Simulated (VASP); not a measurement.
OSZICAR of a VASP run on BaTiO₃ (atoms displaced from the space group 99 structure):

File OSZICAR:
```
       N       E                     dE             d eps       ncg     rms          rms(c)
DAV:   1     0.403279587582E+03    0.40328E+03   -0.18554E+04  8264   0.150E+03
DAV:   2    -0.130167113984E+02   -0.41630E+03   -0.40814E+03 10640   0.443E+02
DAV:   3    -0.492235455528E+02   -0.36207E+02   -0.36145E+02 12080   0.131E+02
DAV:   4    -0.507262174779E+02   -0.15027E+01   -0.15021E+01 11944   0.232E+01
DAV:   5    -0.507788283268E+02   -0.52611E-01   -0.52609E-01 11512   0.317E+00    0.235E+01
DAV:   6    -0.400348212212E+02    0.10744E+02   -0.72733E+01 13256   0.770E+01    0.997E+00
DAV:   7    -0.400933481181E+02   -0.58527E-01   -0.11654E+01 10464   0.248E+01    0.657E+00
DAV:   8    -0.399271836649E+02    0.16616E+00   -0.11328E+00 11232   0.103E+01    0.263E+00
DAV:   9    -0.399496791096E+02   -0.22495E-01   -0.20801E-01 10464   0.320E+00    0.109E+00
DAV:  10    -0.399399434276E+02    0.97357E-02   -0.67587E-02 10952   0.257E+00    0.452E-01
DAV:  11    -0.399382377830E+02    0.17056E-02   -0.11937E-02 12720   0.887E-01    0.731E-02
DAV:  12    -0.399381679890E+02    0.69794E-04   -0.91362E-04  9752   0.297E-01    0.357E-02
DAV:  13    -0.399381824739E+02   -0.14485E-04   -0.14060E-04 11728   0.124E-01    0.204E-02
DAV:  14    -0.399381801981E+02    0.22758E-05   -0.20006E-05 10112   0.324E-02    0.106E-02
DAV:  15    -0.399381790968E+02    0.11014E-05   -0.45421E-06  9128   0.180E-02    0.475E-03
DAV:  16    -0.399381792434E+02   -0.14662E-06   -0.91818E-07  4368   0.799E-03
   1 F= -.39938179E+02 E0= -.39938179E+02  d E =-.773968E-09
```

Task: Which electronic solver shows in the log?

Result: It is blocked Davidson (ALGO = Normal, or the opening steps of other solvers). The INCAR had ALGO = Normal.

Task: Can the final energy be trusted as converged?

Result: Self-consistency was reached. It stopped with EDIFF = 1E-6, NELM = 100 (PBE GGA, plane waves, VASP's PBE PAW potentials (set 64)).

The structure is a typed BaTiO3 crystal. The cell was not relaxed at this level, atoms are displaced from their ideal sites.
